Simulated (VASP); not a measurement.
```yaml
crystal:
  lattice:
    - [1.77302, -3.07095, 0.00000]
    - [1.77302, 3.07095, 0.00000]
    - [0.00000, 0.00000, 5.60377]
  atoms:
    - { symbol: Pt, position: [0.00000, 0.00000, 0.00000] }
    - { symbol: S, position: [0.33333, 0.66667, 0.22020] }
    - { symbol: S, position: [0.66667, 0.33333, 0.77980] }
```

The numbers are results of r2SCAN meta-GGA, VASP's PBE PAW potentials (set 64) (plane waves; VASP), not measurements. Settings: 480 eV cut-off, 8×8×4 Γ-centred mesh, Gaussian smearing of 0.050 eV, potentials Pt S.

Unless said otherwise, spin-orbit coupling is left out, though it shifts the bands of the heavy elements here.

Each row applies one change to this cell, which was relaxed at other settings and keeps the small stress of the first row; at a fixed cut-off the stress holds a Pulay part, so it need not integrate to ΔE exactly. Stress is in GPa, positive when the cell is compressed.

| change | ΔE (meV/atom) | σxx | σyy | σzz | largest shear component, with its sign (GPa) | largest force (eV/Å) |
|---|---|---|---|---|---|---|
| none | 0.0 | 0.11 | 0.11 | -0.02 | 0.00 | 0.001 |
| atom 2 (S) moved by -0.025 Å along y | 1.0 | 0.54 | -0.28 | 0.01 | 0.81 | 0.237 |
| atom 1 (Pt) moved by 0.075 Å along y | … | … | … | … | … | … |
| isotropic strain of -2.0 % | 33.0 | 10.42 | 10.42 | 6.70 | 0.00 | 0.915 |
| isotropic strain of -3.0 % | 76.4 | 16.82 | 16.82 | 10.85 | 0.00 | 1.451 |
| uniaxial strain of -4.0 % along z with the ions relaxed | 1.6 | 0.73 | 0.73 | 0.55 | 0.00 | 0.004 |
| atom 3 (S) moved by -0.200 Å along x | … | … | … | … | … | … |

Question: What belongs in the gaps?

Answer: 
- atom 3 (S) moved by -0.200 Å along x, ΔE (meV/atom): 64.9
- atom 3 (S) moved by -0.200 Å along x, σxx: 2.04
- atom 3 (S) moved by -0.200 Å along x, σyy: 1.04
- atom 3 (S) moved by -0.200 Å along x, σzz: 1.52
- atom 3 (S) moved by -0.200 Å along x, largest shear component, with its sign (GPa): -6.73
- atom 3 (S) moved by -0.200 Å along x, largest force (eV/Å): 2.031
- atom 1 (Pt) moved by 0.075 Å along y, ΔE (meV/atom): 16.3
- atom 1 (Pt) moved by 0.075 Å along y, σxx: 0.37
- atom 1 (Pt) moved by 0.075 Å along y, σyy: 0.68
- atom 1 (Pt) moved by 0.075 Å along y, σzz: 0.28
- atom 1 (Pt) moved by 0.075 Å along y, largest shear component, with its sign (GPa): -0.27
- atom 1 (Pt) moved by 0.075 Å along y, largest force (eV/Å): 1.306

Failed runs are left out, and for metals the shear rows, which the mesh's noise covers.

The compound is PtS2 in the 1T layered structure. The cell comes from PBE, and no dispersion correction is used, so the layers lie too far apart (c is 5.60 Å, where about 5.04 Å is typical) and the response to strain along z is too soft.
